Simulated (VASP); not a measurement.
A convergence study with VASP on Bi (space group R-3m): a few settings are varied, all else stays as given below, so the limit is that of these other settings.

```yaml
crystal:
  lattice:
    - [4.14499, -2.26363, 0.00000]
    - [4.14499, 2.26363, 0.00000]
    - [2.90880, 0.00000, 3.72073]
  atoms:
    - { symbol: Bi, position: [0.23824, 0.23824, 0.23824] }
    - { symbol: Bi, position: [0.76600, 0.76600, 0.76600] }
```

Calculation: PBEsol GGA, VASP's PBE PAW potentials (set 64) (plane waves; VASP). The last row used: 300 eV cut-off, 9×9×9 Γ-centred mesh, Gaussian smearing of 0.10 eV, potentials Bi_d.

| setting | E (eV/atom) | pressure (GPa) | largest force (eV/Å) | irreducible k-points |
|---|---|---|---|---|
| EDIFF = 1E-01 | -4.3073 | 0.94 | 0.107 | 85 |
| EDIFF = 1E-02 | -4.3059 | 0.14 | 0.130 | 85 |
| EDIFF = 1E-03 | -4.3060 | -1.16 | 0.017 | 85 |
| EDIFF = 1E-04 | -4.3060 | -1.20 | 0.030 | 85 |
| EDIFF = 1E-05 | -4.3060 | -1.01 | 0.031 | 85 |
| EDIFF = 1E-06 | -4.3060 | -1.04 | 0.033 | 85 |
| EDIFF = 1E-07 | -4.3060 | -1.03 | 0.033 | 85 |
| EDIFF = 1E-08 | -4.3060 | -1.04 | 0.032 | 85 |
| EDIFF = 1E-10 | -4.3060 | -1.04 | 0.032 | 85 |
| EDIFF = 1E-12 | -4.3060 | -1.04 | 0.032 | 85 |

The energy settles at a looser threshold than the pressure and the forces, which scatter until the density is well converged.

Left out are rungs that failed or repeat a setting and relaxations that didn't move; long series are thinned to 24 rows.

The structure is a typed Bi crystal (space group no. 166). The cell was not relaxed at this level, forces remain on its atoms.
